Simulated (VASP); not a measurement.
Method: PBEsol GGA, VASP's PBE PAW potentials (set 64) (plane waves; VASP).

A VASP calculation is set up with these files.

**POSCAR**
```
TiO2
1.0
 -1.8883861467   1.8883861467   4.7657980703
  1.8883861467  -1.8883861467   4.7657980703
  1.8883861467   1.8883861467  -4.7657980703
Ti O
2 4
Cartesian
  0.0000000000   1.8883861467   2.3828990351
  0.0000000000   0.0000000000   0.0000000000
  0.0000000000   1.8883861467   0.3999194373
 -0.0000000000   0.0000000000   7.5486165428
 -0.0000000000   0.0000000000   1.9829795978
 -0.0000000000   1.8883861467   4.3658786330
```

**INCAR**
```
LWAVE = .False.
NSW = 40
SIGMA = 0.05   ! width (eV)
LASPH = .True.
NELM = 100   ! most electronic steps
LREAL = .False.   ! projection in real space or not
EDIFF = 1E-6
ISMEAR = 0   ! Gaussian
ENCUT = 620   ! plane-wave cut-off (eV)
IBRION = 2   ! conjugate gradients
GGA = PS
LMAXMIX = 4   ! l cut-off of mixed one-centre charges
ISIF = 4   ! ions and shape, fixed volume
SYSTEM = TiO2
PREC = Accurate
EDIFFG = -0.005
ALGO = Normal   ! blocked Davidson
LCHARG = .False.
```

KPOINTS:
```
Automatic mesh
0
G
9 9 9
```

POTCAR, in this order: Ti_sv O (PBE.64 set). Program: vasp_std.

The run wrote:

**OSZICAR**
```
       N       E                     dE             d eps       ncg     rms          rms(c)
DAV:   1     0.732113835789E+03    0.73211E+03   -0.27548E+04  4200   0.225E+03
DAV:   2     0.606681642978E+02   -0.67145E+03   -0.65096E+03  4448   0.618E+02
DAV:   3    -0.662898423284E+02   -0.12696E+03   -0.12276E+03  6596   0.227E+02
DAV:   4    -0.722290154168E+02   -0.59392E+01   -0.59292E+01  5860   0.531E+01
DAV:   5    -0.724772865433E+02   -0.24827E+00   -0.24820E+00  6004   0.895E+00    0.331E+01
DAV:   6    -0.567247394124E+02    0.15753E+02   -0.11119E+02  5424   0.103E+02    0.122E+01
DAV:   7    -0.563193472183E+02    0.40539E+00   -0.15366E+01  5540   0.311E+01    0.828E+00
DAV:   8    -0.563640087178E+02   -0.44661E-01   -0.35020E+00  5316   0.183E+01    0.376E+00
DAV:   9    -0.562224140774E+02    0.14159E+00   -0.14370E+00  5636   0.110E+01    0.115E+00
DAV:  10    -0.562299509811E+02   -0.75369E-02   -0.11629E-01  5108   0.260E+00    0.337E-01
DAV:  11    -0.562281045072E+02    0.18465E-02   -0.15037E-02  5040   0.823E-01    0.607E-02
DAV:  12    -0.562282782569E+02   -0.17375E-03   -0.13255E-03  6008   0.354E-01    0.102E-01
DAV:  13    -0.562281943005E+02    0.83956E-04   -0.54273E-04  5808   0.201E-01    0.122E-02
DAV:  14    -0.562281976459E+02   -0.33454E-05   -0.20019E-05  5500   0.367E-02    0.402E-03
DAV:  15    -0.562281978321E+02   -0.18621E-06   -0.60260E-07  2928   0.707E-03
   1 F= -.56228198E+02 E0= -.56228198E+02  d E =-.562282E+02
       N       E                     dE             d eps       ncg     rms          rms(c)
DAV:   1    -0.562282927493E+02   -0.95103E-04   -0.17105E-02  4444   0.109E+00    0.571E-02
DAV:   2    -0.562282944310E+02   -0.16817E-05   -0.60452E-04  4908   0.191E-01    0.320E-02
DAV:   3    -0.562282738649E+02    0.20566E-04   -0.49516E-05  5100   0.662E-02    0.579E-03
DAV:   4    -0.562282738248E+02    0.40146E-07   -0.63625E-06  4664   0.218E-02
   2 F= -.56228274E+02 E0= -.56228274E+02  d E =-.759926E-04
       N       E                     dE             d eps       ncg     rms          rms(c)
DAV:   1    -0.562285773337E+02   -0.30347E-03   -0.15389E-01  4240   0.326E+00    0.171E-01
DAV:   2    -0.562285929494E+02   -0.15616E-04   -0.54349E-03  4872   0.573E-01    0.959E-02
DAV:   3    -0.562284085250E+02    0.18442E-03   -0.44258E-04  5080   0.198E-01    0.174E-02
DAV:   4    -0.562284086061E+02   -0.81107E-07   -0.54844E-05  5276   0.630E-02    0.849E-03
DAV:   5    -0.562284083956E+02    0.21042E-06   -0.36194E-06  4324   0.180E-02
   3 F= -.56228408E+02 E0= -.56228408E+02  d E =-.210564E-03
       N       E                     dE             d eps       ncg     rms          rms(c)
DAV:   1    -0.562284548112E+02   -0.46205E-04   -0.28293E-02  4248   0.140E+00    0.735E-02
DAV:   2    -0.562284575539E+02   -0.27427E-05   -0.10030E-03  4860   0.246E-01    0.413E-02
DAV:   3    -0.562284233878E+02    0.34166E-04   -0.82008E-05  5092   0.853E-02    0.744E-03
DAV:   4    -0.562284233927E+02   -0.48694E-08   -0.10260E-05  4880   0.274E-02    0.374E-03
DAV:   5    -0.562284233121E+02    0.80553E-07   -0.55425E-07  2648   0.803E-03
   4 F= -.56228423E+02 E0= -.56228423E+02  d E =-.225480E-03
       N       E                     dE             d eps       ncg     rms          rms(c)
DAV:   1    -0.562285476832E+02   -0.12429E-03   -0.10845E-02  4264   0.984E-01    0.789E-02
DAV:   2    -0.562284709722E+02    0.76711E-04   -0.47469E-04  4676   0.210E-01    0.469E-02
DAV:   3    -0.562284167709E+02    0.54201E-04   -0.13058E-04  4988   0.121E-01    0.787E-03
DAV:   4    -0.562284172175E+02   -0.44666E-06   -0.22591E-05  4584   0.471E-02    0.348E-03
DAV:   5    -0.562284170486E+02    0.16893E-06   -0.63474E-07  2516   0.775E-03
   5 F= -.56228417E+02 E0= -.56228417E+02  d E =0.626353E-05
       N       E                     dE             d eps       ncg     rms          rms(c)
DAV:   1    -0.562284762996E+02   -0.59082E-04   -0.39372E-03  4264   0.593E-01    0.477E-02
DAV:   2    -0.562284481997E+02    0.28100E-04   -0.17034E-04  4660   0.127E-01    0.283E-02
DAV:   3    -0.562284285482E+02    0.19651E-04   -0.46691E-05  4956   0.725E-02    0.434E-03
DAV:   4    -0.562284287333E+02   -0.18504E-06   -0.79613E-06  4480   0.283E-02
   6 F= -.56228429E+02 E0= -.56228429E+02  d E =-.542113E-05
```

**OUTCAR**
```
------------------------ aborting loop because EDIFF is reached ----------------------------------------
  FORCE on cell =-STRESS in cart. coord.  units (eV):
  Direction    XX          YY          ZZ          XY          YZ          ZX
  --------------------------------------------------------------------------------------
  Total        0.0119355      0.0119355      0.0170303      0.0000000     -0.0000000      0.0000000
  in kB        0.2813020      0.2813020      0.4013788      0.0000000     -0.0000000      0.0000000
  external PRESSURE =       0.3213276 kB  Pullay stress =       0.0000000 kB
  volume of cell :       67.98
      direct lattice vectors                 reciprocal lattice vectors
    -1.886096971  1.886096971  4.777373690     0.000000000  0.265097716  0.104660015
     1.886096971 -1.886096971  4.777373690     0.265097716  0.000000000  0.104660015
     1.886096971  1.886096971 -4.777373690     0.265097716  0.265097716  0.000000000
 POSITION                                       TOTAL-FORCE (eV/Angst)
 -----------------------------------------------------------------------------------
     -0.00000      1.88610      2.38869         0.000000      0.000000      0.000000
      0.00000      0.00000     -0.00000         0.000000      0.000000     -0.000000
      0.00000      1.88610      0.40493        -0.000000      0.000000      0.000262
      0.00000      0.00000      7.57099         0.000000     -0.000000      0.000262
      1.88610      1.88610     -2.79362         0.000000     -0.000000     -0.000262
      0.00000      1.88610      4.37244        -0.000000      0.000000     -0.000262
 -----------------------------------------------------------------------------------
    total drift:                               -0.000000     -0.000000      0.000000
  FREE ENERGIE OF THE ION-ELECTRON SYSTEM (eV)
  ---------------------------------------------------
  free  energy   TOTEN  =       -56.2284287333 eV

  energy  without entropy=      -56.2284287333  energy(sigma->0) =      -56.22842873

 reached required accuracy - stopping structural energy minimisation
```
(Selected blocks of OUTCAR.)

### CONTCAR
```
TiO2
   1.00000000000000
    -1.8860969708917781    1.8860969708917781    4.7773736896419994
     1.8860969708917781   -1.8860969708917781    4.7773736896419994
     1.8860969708917781    1.8860969708917781   -4.7773736896419994
  Ti              O
     2     4
Direct
     0.7500000000000000    0.2500000000000000    0.5000000000000000
     0.0000000000000000    0.0000000000000000    0.0000000000000000
     0.5423801310559878    0.0423801310559878    0.5000000000000000
     0.7923801310559878    0.7923801310559878    0.0000000000000000
     0.2076198689440122    0.2076198689440122    1.0000000000000000
     0.9576198689440122    0.4576198689440122    0.5000000000000000
```

The compound is TiO2 in the anatase structure, one of several forms; rutile is the usual stable one. This run relaxes it. Symmetry was kept, so distortions that lower it aren't found.
